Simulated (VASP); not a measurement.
An input for the unnamed code (written as the equivalent of a VASP run, and not itself run):

Unnamed-code input:
```yaml
crystal:
  lattice:
    - [0.0000000, 1.7826815, 1.7563365]
    - [1.7563365, 0.0000000, 1.7563365]
    - [1.7563365, 1.7826815, 0.0000000]
  atoms:
    - { symbol: Ni, position: [0.0000000, 0.0000000, 0.0000000], spin: 0.6 }
kpoints:
  mp_grid: { grid: [16, 16, 16] }
hamiltonian:
  xc: pbe
  pseudopotentials: { kind: paw }
magnetization: { spin_polarized: true }
scf:
  occupations: { method: methfessel_paxton, width: 0.1 }
  max_iter: 100
output: { forces: true, stress: true, eigenvalues: true }
```

Translate this input to VASP (INCAR, KPOINTS, POSCAR, choice of POTCAR).

This is not unique; one that fits is 
**INCAR**
```
SYSTEM = Ni
PREC = Accurate; ENCUT = 480; LREAL = .False.
LASPH = .True.
EDIFF = 1E-7; NELM = 100; ALGO = Normal
LMAXMIX = 4
ISMEAR = 1; SIGMA = 0.1
GGA = PE
ISPIN = 2; MAGMOM = 0.6
ISIF = 2
LWAVE = .False.; LCHARG = .False.; LORBIT = 10
```

File KPOINTS:
```
K-points
0
Gamma
 16 16 16
0 0 0
```

POSCAR:
```
Ni
1
    0.0000000000     1.7826815221     1.7563364750
    1.7563364750     0.0000000000     1.7563364750
    1.7563364750     1.7826815221     0.0000000000
Ni
1
Direct
  0.0000000000   0.0000000000   0.0000000000
```

POTCAR, in this order: Ni (PBE.64 set). Program: vasp_std.

The two are equivalent in intent, not identical: each code has its own PAW files, so the cut-off isn't converted (ENCUT is set for VASP's; basis.ecutwfc is left out, and the unnamed code then takes the one that its files recommend); the unnamed code stops its SCF on the density residual and VASP on the energy change (EDIFF).

The compound is Ni in the fcc structure. This cell was strained or had an atom moved on purpose.
